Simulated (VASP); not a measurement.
Method: PBE GGA, VASP's PBE PAW potentials (set 64) (plane waves; VASP).

Input for VASP

**KPOINTS**
```
K-points
0
gamma
  12 12 12
0 0 0
```

### INCAR
```
# general
SYSTEM  = NbC
PREC    = Accurate
ENCUT   = 325
LREAL   = .FALSE.   # projection in real space or not
LASPH   = .TRUE.   # aspherical one-centre terms

# electronic loop
EDIFF   = 1E-6
NELM    = 100   # most electronic steps
ALGO    = Normal
LMAXMIX = 4   # l cut-off of mixed one-centre charges

# smearing
ISMEAR  = 1
SIGMA   = 0.1   # width (eV)

# functional
GGA     = PE   # PBE

# ions
ISIF    = 2

# output
LWAVE   = .FALSE.
LCHARG  = .FALSE.
```

File POSCAR:
```
NbC
1
    0.0000000000     2.2797000000     2.2797000000
    2.2797000000     0.0000000000     2.2797000000
    2.2797000000     2.2797000000     0.0000000000
Nb C
1 1
Direct
  0.0000000000   0.0000000000   0.0000000000
  0.5000000000   0.5000000000   0.5000000000
```

POTCAR, in this order: Nb_sv C (PBE.64 set). Program: vasp_std.

Output

### OSZICAR
```
       N       E                     dE             d eps       ncg     rms          rms(c)
DAV:   1     0.940643896286E+02    0.94064E+02   -0.71585E+03  1768   0.997E+02
DAV:   2    -0.189482693018E+02   -0.11301E+03   -0.10848E+03  2116   0.369E+02
DAV:   3    -0.239376924928E+02   -0.49894E+01   -0.48525E+01  2500   0.646E+01
DAV:   4    -0.242012705711E+02   -0.26358E+00   -0.26175E+00  2516   0.152E+01
DAV:   5    -0.242131100200E+02   -0.11839E-01   -0.11846E-01  2744   0.248E+00    0.124E+01
DAV:   6    -0.206625954585E+02    0.35505E+01   -0.19258E+01  2504   0.358E+01    0.387E+00
DAV:   7    -0.205047827654E+02    0.15781E+00   -0.92569E-01  2372   0.878E+00    0.215E+00
DAV:   8    -0.204944887784E+02    0.10294E-01   -0.11932E-01  2320   0.353E+00    0.619E-01
DAV:   9    -0.204927105337E+02    0.17782E-02   -0.13712E-02  2316   0.112E+00    0.290E-01
DAV:  10    -0.204927698659E+02   -0.59332E-04   -0.88501E-04  2524   0.347E-01    0.600E-02
DAV:  11    -0.204927427002E+02    0.27166E-04   -0.15443E-04  2288   0.938E-02    0.191E-02
DAV:  12    -0.204927414435E+02    0.12567E-05   -0.92544E-06  2436   0.328E-02    0.257E-03
DAV:  13    -0.204927411831E+02    0.26034E-06   -0.29617E-07  1308   0.583E-03
   1 F= -.20492741E+02 E0= -.20492236E+02  d E =-.151428E-02
```

File OUTCAR:
```
------------------------ aborting loop because EDIFF is reached ----------------------------------------
  FORCE on cell =-STRESS in cart. coord.  units (eV):
  Direction    XX          YY          ZZ          XY          YZ          ZX
  --------------------------------------------------------------------------------------
  Total       -2.6738556     -2.6738556     -2.6738556      0.0000000     -0.0000000     -0.0000000
  in kB     -180.7945936   -180.7945936   -180.7945936      0.0000000     -0.0000000     -0.0000000
  external PRESSURE =    -180.7945936 kB  Pullay stress =       0.0000000 kB
  volume of cell :       23.70
      direct lattice vectors                 reciprocal lattice vectors
     0.000000000  2.279700000  2.279700000    -0.219327104  0.219327104  0.219327104
     2.279700000  0.000000000  2.279700000     0.219327104 -0.219327104  0.219327104
     2.279700000  2.279700000  0.000000000     0.219327104  0.219327104 -0.219327104
  FREE ENERGIE OF THE ION-ELECTRON SYSTEM (eV)
  ---------------------------------------------------
  free  energy   TOTEN  =       -20.4927411831 eV

  energy  without entropy=      -20.4912269073  energy(sigma->0) =      -20.49223642
```
(Selected blocks of OUTCAR.)

At this cut-off the stress carries a Pulay error, which pulls relaxed volumes low.

The compound is NbC in the rock salt structure. The cell was not relaxed at this level. The run is one of a series of settings (ENCUT = 325 against the base run), some of them coarse on purpose. The electron count is odd and the run is not spin-polarised, which forces a metal.
